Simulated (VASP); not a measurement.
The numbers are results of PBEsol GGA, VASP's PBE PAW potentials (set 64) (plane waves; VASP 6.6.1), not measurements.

Input for VASP

### POSCAR
```
Ti
1
    1.3261538431    -2.2969660499    -0.0000000000
    1.3261538431     2.2969660499     0.0000000000
    0.0000000000     0.0000000000     4.2658096760
Ti
2
Direct
  0.3333330000   0.6666670000   0.2500000000
  0.6666670000   0.3333330000   0.7500000000
```

**INCAR**
```
SYSTEM = Ti
PREC = Accurate; ENCUT = 500; LREAL = .FALSE.
LASPH = .TRUE.
EDIFF = 1E-6; NELM = 100; ALGO = Normal
LMAXMIX = 4
ISMEAR = 1; SIGMA = 0.1
GGA = PS
IBRION = 2; NSW = 40; ISIF = 3
EDIFFG = -0.02; PSTRESS = 450
LWAVE = .FALSE.; LCHARG = .FALSE.
```

### KPOINTS
```
Automatic mesh
0
Gamma
16 16 9
0 0 0
```

POTCAR, in this order: Ti_sv (PBE.64 set). Program: vasp_std.

What VASP printed:

File OSZICAR:
```
       N       E                     dE             d eps       ncg     rms          rms(c)
DAV:   1     0.242925763323E+03    0.24293E+03   -0.13269E+04  4824   0.193E+03
DAV:   2     0.110710999479E+02   -0.23185E+03   -0.23029E+03  4896   0.495E+02
DAV:   3    -0.161826772681E+02   -0.27254E+02   -0.27009E+02  9328   0.137E+02
DAV:   4    -0.170381364968E+02   -0.85546E+00   -0.85543E+00  4880   0.268E+01
DAV:   5    -0.170778845821E+02   -0.39748E-01   -0.39748E-01  7584   0.408E+00    0.176E+01
DAV:   6    -0.157425848407E+02    0.13353E+01   -0.43768E+00  6168   0.275E+01    0.595E+00
DAV:   7    -0.157617655365E+02   -0.19181E-01   -0.89979E-01  7240   0.925E+00    0.240E+00
DAV:   8    -0.158206503924E+02   -0.58885E-01   -0.35235E-01  5408   0.744E+00    0.837E-01
DAV:   9    -0.158115768275E+02    0.90736E-02   -0.55623E-02  5624   0.318E+00    0.158E-01
DAV:  10    -0.158121317806E+02   -0.55495E-03   -0.37127E-03  6032   0.515E-01    0.943E-02
DAV:  11    -0.158120555618E+02    0.76219E-04   -0.29982E-04  7024   0.158E-01    0.640E-03
DAV:  12    -0.158120566305E+02   -0.10687E-05   -0.72853E-06  5848   0.288E-02    0.377E-03
DAV:  13    -0.158120564760E+02    0.15443E-06   -0.84846E-07  3368   0.131E-02
   1 F= -.85127452E+01 E0= -.85130739E+01  d E =-.851275E+01
```

**OUTCAR**
```
------------------------ aborting loop because EDIFF is reached ----------------------------------------
  FORCE on cell =-STRESS in cart. coord.  units (eV):
  Direction    XX          YY          ZZ          XY          YZ          ZX
  --------------------------------------------------------------------------------------
  Total        7.2704972      7.2704986      7.2884953      0.0000000      0.0000000     -0.0000000
  in kB      448.2236219    448.2237058    449.3331973      0.0000000      0.0000000     -0.0000000
  external PRESSURE =      -1.4064917 kB  Pullay stress =     450.0000000 kB
  volume of cell :       25.99
      direct lattice vectors                 reciprocal lattice vectors
     1.326153843 -2.296966050  0.000000000     0.377030163 -0.217678446  0.000000000
     1.326153843  2.296966050  0.000000000     0.377030163  0.217678446  0.000000000
     0.000000000  0.000000000  4.265809676     0.000000000  0.000000000  0.234422085
 POSITION                                       TOTAL-FORCE (eV/Angst)
 -----------------------------------------------------------------------------------
      1.32615      0.76566      1.06645         0.000000      0.000000      0.000000
      1.32615     -0.76566      3.19936        -0.000000     -0.000000      0.000000
 -----------------------------------------------------------------------------------
    total drift:                               -0.000000      0.001009     -0.000019
  FREE ENERGIE OF THE ION-ELECTRON SYSTEM (eV)
  ---------------------------------------------------
  free  energy   TOTEN  =       -15.8120564760 eV

  energy  without entropy=      -15.8130425442  energy(sigma->0) =      -15.81238517
  enthalpy is  TOTEN    =        -8.5127451653 eV   P V=        7.2993113108

 reached required accuracy - stopping structural energy minimisation
```
(Selected blocks of OUTCAR.)

### OUTCAR
```
 val. band max:       11.6515753999   @ k =   0.3750   0.1875   0.4444

 cond. band min:      11.6705409326   @ k =   0.1875   0.1250   0.4444


 Fermi energy:        11.6519453758

 k-point     1 :       0.0000    0.0000    0.0000
  band No.  band energies     occupation
      1     -44.6418      2.00000
      2     -44.2357      2.00000
      3     -21.7585      2.00000
      4     -20.2331      2.00000
      5     -20.2331      2.00000
      6     -20.0544      2.00000
      7     -20.0176      2.00000
      8     -20.0176      2.00000
      9       4.9179      2.00000
     10       8.1371      2.00000
     11      12.5207     -0.00000
     12      12.5207     -0.00000
     13      12.5647     -0.00000
     14      13.2412     -0.00000
     15      13.2412     -0.00000
     16      13.4402     -0.00000

 k-point     2 :       0.0625    0.0000    0.0000
  band No.  band energies     occupation
      1     -44.6295      2.00000
      2     -44.2302      2.00000
      3     -21.7372      2.00000
      4     -20.2813      2.00000
      5     -20.2485      2.00000
      6     -20.0671      2.00000
      7     -20.0621      2.00000
      8     -20.0233      2.00000
      9       5.0682      2.00000
     10       8.2606      2.00000
     11      12.1702     -0.00000
     12      12.6364     -0.00000
     13      12.8476     -0.00000
     14      13.0126     -0.00000
     15      13.1553     -0.00000
     16      13.3458     -0.00000

 k-point     3 :       0.1250    0.0000    0.0000
  band No.  band energies     occupation
      1     -44.5941      2.00000
      2     -44.2146      2.00000
      3     -21.6750      2.00000
      4     -20.4186      2.00000
      5     -20.2910      2.00000
      6     -20.2055      2.00000
      7     -20.0857      2.00000
      8     -20.0406      2.00000
      9       5.5013      2.00000
     10       8.5967      2.00000
     11      11.7098      0.17932
     12      12.1488     -0.00000
     13      12.8800     -0.00000
...
```

The crystal is elemental Ti in the hcp structure, which is kept here although Ti is found in the ω phase at such pressures. It was relaxed first under an external pressure of 45 GPa.
